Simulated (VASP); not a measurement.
# Sr2C (Fm-3m) in VASP: settings compared

Aim: see how the results for Sr2C move with the level of theory and the settings. Levels: PBE, r2SCAN. Tasks: single point, relaxation of cell and atoms.

All numbers are computed with VASP 6.6.1; they aren't measurements. Logs are shortened: lines on timing, memory, paths and dates and some standing lists are left out, and cuts for length are marked.

## (1) The structure

The structure is cubic, space group Fm-3m (No. 225). The conventional cell has a = 6.739 Å, b = 6.739 Å, c = 6.739 Å, α = 90.00°, β = 90.00°, γ = 90.00°. Sr (site symmetry -43m) has 4 C at 2.92 Å as nearest neighbours. Around C (site symmetry m-3m) lie 8 Sr at 2.92 Å.

The cell was built by a generator and needn't be a form met in nature.

## (2) Single point, PBE

Contents of INCAR:

```
  PREC = Accurate
  ENCUT = 520
  EDIFF = 1E-7
  ISMEAR = 0
  SIGMA = 0.03
  LREAL = F
  LASPH = T
  NELM = 100
  ALGO = Normal
  ISIF = 2
  LWAVE = F
  LCHARG = F
  GGA = PE
  NBANDS = 19
```

Contents of KPOINTS:

```
Automatic mesh
0
Gamma
  6 6 6
```

Contents of POSCAR:

```
Sr2C
1.0
    0.0000000000      3.3694086603      3.3694086603
    3.3694086603      0.0000000000      3.3694086603
    3.3694086603      3.3694086603      0.0000000000
Sr C
2 1
Direct
    0.7500000000      0.7500000000      0.7500000000
    0.2500000000      0.2500000000      0.2500000000
    0.0000000000      0.0000000000      0.0000000000
```

Potentials or basis: VASP PAW PBE potentials, release 64 (Sr_sv, C).

Launch:

```sh
cat potpaw_PBE.64/Sr_sv/POTCAR potpaw_PBE.64/C/POTCAR > POTCAR
mpirun -np 1 vasp_std > vasp.out
```

OUTCAR:

```text
PREC = Accurate
   ENCUT = 520
   EDIFF = 1E-7
   ISMEAR = 0
   LREAL = F
   LASPH = T
   NELM = 100
   ISIF = 2
   GGA = PE

 ion  position               nearest neighbor table
   1  0.750  0.750  0.750-   3 2.92   3 2.92   3 2.92   3 2.92   2 3.37   2 3.37   2 3.37   2 3.37
                             2 3.37   2 3.37
   2  0.250  0.250  0.250-   3 2.92   3 2.92   3 2.92   3 2.92   1 3.37   1 3.37   1 3.37   1 3.37
                             1 3.37   1 3.37
   3  0.000  0.000  0.000-   1 2.92   2 2.92   1 2.92   1 2.92   1 2.92   2 2.92   2 2.92   2 2.92

  LATTYP: Found a face centered cubic cell.
 ALAT       =     6.7388173206

  Lattice vectors:

 A1 = (   0.0000000000,   3.3694086603,   3.3694086603)
 A2 = (   3.3694086603,   0.0000000000,   3.3694086603)
 A3 = (   3.3694086603,   3.3694086603,   0.0000000000)

Analysis of symmetry for initial positions (statically):
=====================================================================
 Subroutine PRICEL returns:
 Original cell was already a primitive cell.

 Routine SETGRP: Setting up the symmetry group for a
 face centered cubic supercell.

 Subroutine GETGRP returns: Found 48 space group operations
 (whereof 48 operations were pure point group operations)
 out of a pool of 48 trial point group operations.

The static configuration has the point symmetry O_h .

Analysis of symmetry for dynamics (positions and initial velocities):
=====================================================================
 Subroutine PRICEL returns:
 Original cell was already a primitive cell.

 Routine SETGRP: Setting up the symmetry group for a
 face centered cubic supercell.

 Subroutine GETGRP returns: Found 48 space group operations
 (whereof 48 operations were pure point group operations)
 out of a pool of 48 trial point group operations.

The dynamic configuration has the point symmetry O_h .

 Subroutine INISYM returns: Found 48 space group operations
 (whereof 48 operations are pure point group operations),
 and found     1 'primitive' translations

----------------------------------------------------------------------------------------

                                     Primitive cell

  volume of cell :      76.5052

  direct lattice vectors                    reciprocal lattice vectors
     0.000000000  3.369408660  3.369408660    -0.148393991  0.148393991  0.148393991
     3.369408660  0.000000000  3.369408660     0.148393991 -0.148393991  0.148393991
     3.369408660  3.369408660  0.000000000     0.148393991  0.148393991 -0.148393991

  length of vectors
     4.765063425  4.765063425  4.765063425     0.257025933  0.257025933  0.257025933

  position of ions in fractional coordinates (direct lattice)
     0.750000000  0.750000000  0.750000000
     0.250000000  0.250000000  0.250000000
     0.000000000  0.000000000  0.000000000

  ion indices of the primitive-cell ions
   primitive index   ion index
                 1           1
                 2           2
                 3           3

----------------------------------------------------------------------------------------

 KPOINTS: Automatic mesh

Automatic generation of k-mesh.
 Grid dimensions read from file:
 generate k-points for:    6    6    6

 Generating k-lattice:

  Cartesian coordinates                     Fractional coordinates (reciprocal lattice)
    -0.024732332  0.024732332  0.024732332     0.166666667  0.000000000  0.000000000
     0.024732332 -0.024732332  0.024732332     0.000000000  0.166666667  0.000000000
     0.024732332  0.024732332 -0.024732332     0.000000000  0.000000000  0.166666667

  Length of vectors
     0.042837655  0.042837655  0.042837655

  Shift w.r.t. Gamma in fractional coordinates (k-lattice)
     0.000000000  0.000000000  0.000000000

 Subroutine IBZKPT returns following result:
 ===========================================

 Found     16 irreducible k-points:

 Following reciprocal coordinates:
            Coordinates               Weight
  0.000000  0.000000  0.000000      1.000000
  0.166667  0.000000  0.000000      8.000000
  0.333333  0.000000  0.000000      8.000000
  0.500000  0.000000  0.000000      4.000000
  0.166667  0.166667  0.000000      6.000000
  0.333333  0.166667  0.000000     24.000000
[... 8 lines left out ...]
 -0.333333  0.333333  0.166667     24.000000
 -0.333333  0.500000  0.166667     12.000000
   k-points           NKPTS =     16   k-points in BZ     NKDIM =     16   number of bands    NBANDS=     19
   number of dos      NEDOS =    301   number of ions     NIONS =      3
   total plane-waves  NPLWV =  46656
   dimension x,y,z NGX =    36 NGY =   36 NGZ =   36
   dimension x,y,z NGXF=    72 NGYF=   72 NGZF=   72
   ions per type =               2   1
   NGX,Y,Z   is equivalent  to a cutoff of  12.56, 12.56, 12.56 a.u.
   NGXF,Y,Z  is equivalent  to a cutoff of  25.12, 25.12, 25.12 a.u.
 SYSTEM =  unknown system
   PREC   = accura    normal or accurate (medium, high low for compatibility)
   ISTART =      0    job   : 0-new  1-cont  2-samecut
   ICHARG =      2    charge: 1-file 2-atom 10-const
   ISPIN  =      1    spin polarized calculation?
   LNONCOLLINEAR =      F non collinear calculations
   LSORBIT =      F    spin-orbit coupling
   LASPH  =      T    aspherical Exc in radial PAW
   ENCUT  =  520.0 eV  38.22 Ry    6.18 a.u.   8.86  8.86  8.86*2*pi/ulx,y,z
   NELM   =    100;   NELMIN=  2; NELMDL= -5     # of ELM steps
   EDIFF  = 0.1E-06   stopping-criterion for ELM
   LREAL  =      F    real-space projection
   EDIFFG = 0.1E-05   stopping-criterion for IOM
   NSW    =      0    number of steps for IOM
   IBRION =     -1    ionic relax: 0-MD 1-quasi-New 2-CG
   NFREE  =      0    steps in history (QN), initial steepest desc. (CG)
   ISIF   =      2    stress and relaxation
   ISYM   =      2    0-nonsym 1-usesym 2-fastsym
   POTIM  = 0.5000    time-step for ionic-motion
   TEBEG  =    0.0;   TEEND  =   0.0 temperature during run
   PSTRESS=    0.0 pullay stress
   NELECT =      24.0000    total number of electrons
   NUPDOWN=      -1.0000    fix difference up-down
   EMIN   =  10.00;   EMAX   =-10.00  energy-range for DOS
   EFERMI =   0.00;   METHOD = LEGACY
   ISMEAR =     0;   SIGMA  =   0.03  broadening in eV -4-tet -1-fermi 0-gaus
   EFERMI_NEDOS =   21; number of points for ismear=-14 and -15
[... 57 lines left out ...]
      5     -14.6586      2.00000
      6     -14.1330      2.00000
[... 11 lines left out ...]
     18       7.9439      0.00000
     19      10.3079      0.00000

 k-point     3 :       0.3333    0.0000    0.0000
  band No.  band energies     occupation
      1     -32.3795      2.00000
      2     -32.2487      2.00000
      3     -14.6044      2.00000
      4     -14.5565      2.00000
      5     -14.5565      2.00000
      6     -14.3044      2.00000
[... 11 lines left out ...]
     18       7.5369      0.00000
     19       8.5742      0.00000

 k-point     4 :       0.5000    0.0000    0.0000
  band No.  band energies     occupation
      1     -32.3136      2.00000
      2     -32.3136      2.00000
      3     -14.4985      2.00000
      4     -14.4603      2.00000
      5     -14.4101      2.00000
      6     -14.4101      2.00000
[... 11 lines left out ...]
     18       7.3578      0.00000
     19       7.5127      0.00000

 k-point     5 :       0.1667    0.1667    0.0000
  band No.  band energies     occupation
      1     -32.4239      2.00000
      2     -32.2059      2.00000
      3     -14.7317      2.00000
      4     -14.7317      2.00000
      5     -14.5021      2.00000
      6     -14.3209      2.00000
[... 11 lines left out ...]
     18       7.5898      0.00000
     19       8.7461      0.00000

 k-point     6 :       0.3333    0.1667    0.0000
  band No.  band energies     occupation
      1     -32.3894      2.00000
      2     -32.2384      2.00000
      3     -14.7339      2.00000
      4     -14.7215      2.00000
      5     -14.5504      2.00000
      6     -14.3188      2.00000
[... 11 lines left out ...]
     18       7.2705      0.00000
     19       8.3137      0.00000

 k-point     7 :       0.5000    0.1667    0.0000
  band No.  band energies     occupation
      1     -32.3349      2.00000
      2     -32.2913      2.00000
      3     -14.7298      2.00000
      4     -14.6600      2.00000
      5     -14.6240      2.00000
      6     -14.2183      2.00000
[... 11 lines left out ...]
     18       7.6880      0.00000
     19       8.4930      0.00000

 k-point     8 :      -0.3333    0.1667    0.0000
  band No.  band energies     occupation
      1     -32.3511      2.00000
      2     -32.2756      2.00000
      3     -14.8009      2.00000
      4     -14.5165      2.00000
      5     -14.4578      2.00000
      6     -14.3908      2.00000
[... 11 lines left out ...]
     18       7.3798      0.00000
     19       8.0568      0.00000

 k-point     9 :      -0.1667    0.1667    0.0000
  band No.  band energies     occupation
      1     -32.4016      2.00000
      2     -32.2272      2.00000
      3     -14.7722      2.00000
      4     -14.5498      2.00000
      5     -14.5221      2.00000
      6     -14.3144      2.00000
[... 11 lines left out ...]
     18       8.4158      0.00000
     19       8.6316      0.00000

 k-point    10 :       0.3333    0.3333    0.0000
  band No.  band energies     occupation
      1     -32.3782      2.00000
      2     -32.2476      2.00000
      3     -14.8051      2.00000
      4     -14.8051      2.00000
      5     -14.8047      2.00000
      6     -14.0962      2.00000
[... 11 lines left out ...]
     18       7.1728      0.00000
     19       8.5387      0.00000

 k-point    11 :       0.5000    0.3333    0.0000
  band No.  band energies     occupation
      1     -32.3498      2.00000
      2     -32.2745      2.00000
      3     -14.9476      2.00000
      4     -14.7956      2.00000
      5     -14.7831      2.00000
      6     -14.0340      2.00000
[... 11 lines left out ...]
     18       7.9196      0.00000
     19       8.5842      0.00000

 k-point    12 :      -0.3333    0.3333    0.0000
  band No.  band energies     occupation
      1     -32.3124      2.00000
      2     -32.3124      2.00000
      3     -14.9415      2.00000
      4     -14.6984      2.00000
      5     -14.6571      2.00000
      6     -14.1878      2.00000
[... 11 lines left out ...]
     18       7.9018      0.00000
     19       8.6501      0.00000

 k-point    13 :       0.5000    0.5000    0.0000
  band No.  band energies     occupation
      1     -32.3552      2.00000
      2     -32.2682      2.00000
      3     -15.0293      2.00000
      4     -14.8410      2.00000
      5     -14.8410      2.00000
      6     -13.9638      2.00000
[... 11 lines left out ...]
     18       7.9216      0.00000
     19       8.1840      0.00000

 k-point    14 :       0.5000    0.3333    0.1667
  band No.  band energies     occupation
      1     -32.3565      2.00000
      2     -32.2693      2.00000
      3     -14.8531      2.00000
      4     -14.7619      2.00000
      5     -14.6030      2.00000
      6     -14.2279      2.00000
[... 11 lines left out ...]
     18       7.6781      0.00000
     19       8.5369      0.00000

 k-point    15 :      -0.3333    0.3333    0.1667
  band No.  band energies     occupation
      1     -32.3124      2.00000
      2     -32.3124      2.00000
      3     -14.8876      2.00000
      4     -14.8519      2.00000
      5     -14.4237      2.00000
      6     -14.4227      2.00000
[... 11 lines left out ...]
     18       7.7140      0.00000
     19       8.5589      0.00000

 k-point    16 :      -0.3333    0.5000    0.1667
  band No.  band energies     occupation
      1     -32.3336      2.00000
      2     -32.2902      2.00000
      3     -14.9863      2.00000
      4     -14.8865      2.00000
      5     -14.6353      2.00000
      6     -14.1978      2.00000
[... 11 lines left out ...]
     18       7.4260      0.00000
     19       8.6720      0.00000

------------------------ aborting loop because EDIFF is reached ----------------------------------------

  FORCE on cell =-STRESS in cart. coord.  units (eV):
  Direction    XX          YY          ZZ          XY          YZ          ZX
  --------------------------------------------------------------------------------------
  -------------------------------------------------------------------------------------
  Total        0.1085033      0.1085033      0.1085033     -0.0000000      0.0000000      0.0000000
  in kB        2.2722839      2.2722839      2.2722839     -0.0000000      0.0000000      0.0000000
  external PRESSURE =       2.2722839 kB  Pullay stress =       0.0000000 kB

 VOLUME and BASIS-vectors are now :
 -----------------------------------------------------------------------------
  energy-cutoff  :      520.00
  volume of cell :       76.51
      direct lattice vectors                 reciprocal lattice vectors
     0.000000000  3.369408660  3.369408660    -0.148393991  0.148393991  0.148393991
     3.369408660  0.000000000  3.369408660     0.148393991 -0.148393991  0.148393991
     3.369408660  3.369408660  0.000000000     0.148393991  0.148393991 -0.148393991

 POSITION                                       TOTAL-FORCE (eV/Angst)
 -----------------------------------------------------------------------------------
      5.05411      5.05411      5.05411        -0.000000     -0.000000     -0.000000
      1.68470      1.68470      1.68470         0.000000      0.000000      0.000000
      0.00000      0.00000      0.00000         0.000000      0.000000      0.000000
 -----------------------------------------------------------------------------------
    total drift:                                0.000000      0.000000      0.000000

  FREE ENERGIE OF THE ION-ELECTRON SYSTEM (eV)
  ---------------------------------------------------
  free  energy   TOTEN  =       -10.6247079379 eV

  energy  without entropy=      -10.6242172529  energy(sigma->0) =      -10.62446260
```

Wall time 44 s (1 thread of AMD EPYC 7R43 (Zen 3), shared host); peak memory 0.17 GiB.

Results:

```yaml
Free_energy: -10.6247 eV
Pressure: 0.2 GPa
Band_gap_on_the_k_mesh: none (metal or under the smearing width)
```

## (3) Single point, r2SCAN

POSCAR is that of step 2.

Contents of INCAR.step1:

```
PREC = Accurate
ENCUT = 520
ISMEAR = 0
SIGMA = 0.01
LREAL = F
LASPH = T
NELM = 100
NBANDS = 19
GGA = PE
ALGO = Normal
EDIFF = 1E-4
LWAVE = T
LCHARG = F
```

Contents of INCAR.step2:

```
PREC = Accurate
ENCUT = 520
EDIFF = 1E-6
ISMEAR = 0
SIGMA = 0.01
LREAL = F
LASPH = T
NELM = 100
ALGO = Normal
ISIF = 2
LWAVE = F
LCHARG = T
METAGGA = R2SCAN
LMIXTAU = T
LELF = T
LVHAR = T
NBANDS = 19
ISTART = 1
```

Contents of KPOINTS:

```
regular mesh
0
Gamma
  6 6 6
```

Potentials or basis: VASP PAW PBE potentials, release 64 (Sr_sv, C).

Launch:

```sh
cat potpaw_PBE.64/Sr_sv/POTCAR potpaw_PBE.64/C/POTCAR > POTCAR
cp INCAR.step1 INCAR
mpirun -np 1 vasp_std > vasp.out
cp INCAR.step2 INCAR
mpirun -np 1 vasp_std > vasp.out
```

It took 3.2 min on 1 thread of AMD EPYC 7R43 (Zen 3), shared host; peak memory 0.18 GiB.

Results (log left out):

```yaml
Free_energy: -38.6048 eV
Pressure: -0.1 GPa
Band_gap_on_the_k_mesh: 0.06 eV, direct
```

Levels at points of the mesh, in eV from the valence-band top:
| k point | band 10 | band 11 | band 12 | band 13 | band 14 | band 15 |
| --- | --- | --- | --- | --- | --- | --- |
| (0.00, 0.00, 0.00) | -1.43 | -1.43 | -1.43 | 0.16 | 1.54 | 1.54 |
| (0.50, 0.00, 0.00) | -1.62 | -0.60 | -0.60 | 2.23 | 2.94 | 2.94 |
| (0.50, 0.50, 0.00) | -1.97 | 0.00 | 0.00 | 0.06 | 2.45 | 2.57 |

Caveat: the PAW data sets were made with another functional, which shifts forces and pressure a little. A k mesh can miss the band edges.

## (4) Relaxation of cell and atoms, PBE

This run uses another cell than the first one, of 19.28 Å³/atom, 0.756 times its volume.

Contents of INCAR:

```
SYSTEM = Sr2C
PREC     = Accurate       ! precision mode
ENCUT    = 600            ! plane-wave cutoff, eV
EDIFF    = 1E-6           ! SCF threshold, eV
ISMEAR   = 0              ! smearing method
SIGMA    = 0.03           ! smearing width, eV
LREAL    = .False.        ! projectors in reciprocal space
LASPH    = .True.         ! aspherical terms in the spheres
NELM     = 100            ! most SCF steps
ALGO     = Normal         ! electronic algorithm
ISIF     = 3              ! what is computed and relaxed
LWAVE    = .False.        ! write WAVECAR
LCHARG   = .False.        ! write CHGCAR
GGA      = PE             ! functional
IBRION   = 2              ! ionic algorithm
NSW      = 80             ! ionic steps
EDIFFG   = -0.02          ! ionic threshold
```

Contents of KPOINTS:

```
Automatic mesh
0
Gamma
  6 6 6
  0 0 0
```

Contents of POSCAR:

```
Sr2C
1.0
    0.0000000000      3.0696824618      3.0696824618
    3.0696824618      0.0000000000      3.0696824618
    3.0696824618      3.0696824618      0.0000000000
Sr C
2 1
Direct
    0.7500000000      0.7500000000      0.7500000000
    0.2500000000      0.2500000000      0.2500000000
    0.0000000000      0.0000000000      0.0000000000
```

Launch:

```sh
cat potpaw_PBE.64/Sr_sv/POTCAR potpaw_PBE.64/C/POTCAR > POTCAR
mpirun -np 1 vasp_std > vasp.out
```

Wall time 1.9 min (1 thread of AMD EPYC 7R43 (Zen 3), shared host); peak memory 0.18 GiB.

It converged, with:

```yaml
Free_energy: -10.6222 eV
Relaxed_volume: 25.62 Å³/atom
Relaxed_cell: a = 4.773 Å, b = 4.773 Å, c = 4.773 Å, α = 60.00°, β = 60.00°, γ = 60.00°
Space_group_after_relaxing_to_0.05_Å: Fm-3m (No. 225)
Energy_gained_by_relaxing: 287.4 meV/atom
Ionic_steps: 3
Pressure_after_relaxing: 0.0 GPa
Band_gap_on_the_k_mesh: none (metal or under the smearing width)
```

Step by step:
| step | energy change (eV) | largest force (eV/Å) | pressure (GPa) | volume (Å³) |
| --- | --- | --- | --- | --- |
| 1 | 0.0000 | 0.0000 | 18.33 | 57.85 |
| 2 | -0.8597 | 0.0000 | -0.57 | 78.36 |
| 3 | -0.8623 | 0.0000 | 0.04 | 76.87 |

Final structure:
```
CELL_PARAMETERS angstrom
0.00000 3.37479 3.37479
3.37479 0.00000 3.37479
3.37479 3.37479 0.00000
ATOMIC_POSITIONS crystal
Sr 0.75000 0.75000 0.75000
Sr 0.25000 0.25000 0.25000
C 0.00000 0.00000 0.00000
```

Levels at points of the mesh, in eV from the Fermi level:
```tsv
k point	band 8	band 9	band 10	band 11	band 12	band 13	band 14	band 15	band 16
(0.00, 0.00, 0.00)	-17.01	-8.23	-1.36	-1.36	-1.36	-0.12	1.31	1.31	5.09
(0.50, 0.00, 0.00)	-17.35	-7.72	-1.63	-0.56	-0.56	1.98	2.68	2.68	3.51
(0.50, 0.50, 0.00)	-16.83	-7.65	-2.00	-0.06	0.01	0.01	2.05	2.25	4.63
```

Caveat: the volume moved by over 15 % at a fixed basis, so the end points are rough.

## (5) The runs side by side

| task | level | cell | cutoff (eV) | smearing | gap on the mesh (eV) | pressure (GPa) |
| --- | --- | --- | --- | --- | --- | --- |
| single point | PBE | Fm-3m, 25.5 Å³/atom | 520 | gaussian 0.03 eV | none | 0.2 |
| single point | r2SCAN | Fm-3m, 25.5 Å³/atom | 520 | gaussian 0.01 eV | 0.06 | -0.1 |
| relaxation of cell and atoms | PBE | relaxed | 600 | gaussian 0.03 eV | none | 0.0 |

Alike in all rows: potentials or basis VASP PAW PBE potentials, release 64 (Sr_sv, C); no spin polarisation; k mesh 6 × 6 × 6.

Caveats: the PAW data sets were made with another functional, which shifts forces and pressure a little (some runs); the volume moved by over 15 % at a fixed basis, so the end points are rough (some runs).

Absolute energies hang on the potentials; compare differences alone.
